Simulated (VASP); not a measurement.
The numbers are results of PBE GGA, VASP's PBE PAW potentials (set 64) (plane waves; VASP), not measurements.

VASP input:

### INCAR
```
ALGO=Normal   # blocked Davidson
ISIF=2   # forces and stress, cell fixed
SIGMA=0.01
ENCUT=300   # plane-wave cut-off (eV)
SYSTEM=ZrS2
LCHARG=F
NELM=100   # most electronic steps
LMAXMIX=4
PREC=Accurate
EDIFF=1E-6
LWAVE=F
LASPH=T   # aspherical one-centre terms
ISMEAR=0
GGA=PE   # PBE
LREAL=F
```

File POSCAR:
```
ZrS2
1
    3.7334620000     0.0000000000     0.0000000000
   -1.8667310000     3.2332730000     0.0000000000
    0.0000000000     0.0000000000     6.1099480000
Zr S
1 2
Direct
  0.0000000000   0.0000000000   0.0000000000
  0.6666670000   0.3333330000   0.7620900000
  0.3333330000   0.6666670000   0.2379100000
```

**KPOINTS**
```
Automatic mesh
0
Gamma
10 10 6
0 0 0
```

POTCAR, in this order: Zr_sv S (PBE.64 set). Program: vasp_std.

Output of the run:

OSZICAR:
```
       N       E                     dE             d eps       ncg     rms          rms(c)
DAV:   1     0.121221421120E+03    0.12122E+03   -0.91049E+03  2376   0.909E+02
DAV:   2    -0.175802834377E+02   -0.13880E+03   -0.13689E+03  3080   0.252E+02
DAV:   3    -0.236104269297E+02   -0.60301E+01   -0.60225E+01  3984   0.511E+01
DAV:   4    -0.237038512737E+02   -0.93424E-01   -0.93409E-01  3336   0.582E+00
DAV:   5    -0.237064681605E+02   -0.26169E-02   -0.26168E-02  3680   0.736E-01    0.152E+01
DAV:   6    -0.214538816643E+02    0.22526E+01   -0.96107E+00  2752   0.167E+01    0.781E+00
DAV:   7    -0.214025699080E+02    0.51312E-01   -0.61472E-01  3608   0.463E+00    0.366E+00
DAV:   8    -0.214029958675E+02   -0.42596E-03   -0.87679E-02  3144   0.193E+00    0.652E-01
DAV:   9    -0.214040436609E+02   -0.10478E-02   -0.11465E-02  3144   0.690E-01    0.442E-01
DAV:  10    -0.214042275953E+02   -0.18393E-03   -0.16303E-03  3704   0.277E-01    0.153E-01
DAV:  11    -0.214042601552E+02   -0.32560E-04   -0.14835E-04  2848   0.766E-02    0.506E-02
DAV:  12    -0.214042891525E+02   -0.28997E-04   -0.54804E-05  3120   0.478E-02    0.287E-02
DAV:  13    -0.214042910308E+02   -0.18783E-05   -0.22834E-06  3128   0.904E-03    0.104E-02
DAV:  14    -0.214042916928E+02   -0.66198E-06   -0.18873E-06  2856   0.851E-03
   1 F= -.21404292E+02 E0= -.21404292E+02  d E =-.409929E-16
```

### OUTCAR
```
------------------------ aborting loop because EDIFF is reached ----------------------------------------
  FORCE on cell =-STRESS in cart. coord.  units (eV):
  Direction    XX          YY          ZZ          XY          YZ          ZX
  --------------------------------------------------------------------------------------
  Total       -1.4717697     -1.4717697     -0.7423671     -0.0000000      0.0000000      0.0000000
  in kB      -31.9711899    -31.9711912    -16.1264085     -0.0000000      0.0000000      0.0000000
  external PRESSURE =     -26.6895965 kB  Pullay stress =       0.0000000 kB
  volume of cell :       73.76
      direct lattice vectors                 reciprocal lattice vectors
     3.733462000  0.000000000  0.000000000     0.267847912  0.154642061  0.000000000
    -1.866731000  3.233273000  0.000000000     0.000000000  0.309284122  0.000000000
     0.000000000  0.000000000  6.109948000     0.000000000  0.000000000  0.163667514
 POSITION                                       TOTAL-FORCE (eV/Angst)
 -----------------------------------------------------------------------------------
      0.00000      0.00000      0.00000         0.000000      0.000000      0.000000
      1.86673      1.07776      4.65633        -0.000000      0.000000      0.297808
     -0.00000      2.15552      1.45362         0.000000      0.000000     -0.297808
 -----------------------------------------------------------------------------------
    total drift:                               -0.000000      0.000000      0.000000
  FREE ENERGIE OF THE ION-ELECTRON SYSTEM (eV)
  ---------------------------------------------------
  free  energy   TOTEN  =       -21.4042916928 eV

  energy  without entropy=      -21.4042916928  energy(sigma->0) =      -21.40429169
```
(Selected blocks of OUTCAR.)

At this cut-off the stress carries a Pulay error, which pulls relaxed volumes low.

The structure comes from a computed database's ZrS2 entry; how it stands against other phases isn't given here. The cell was not relaxed at this level.
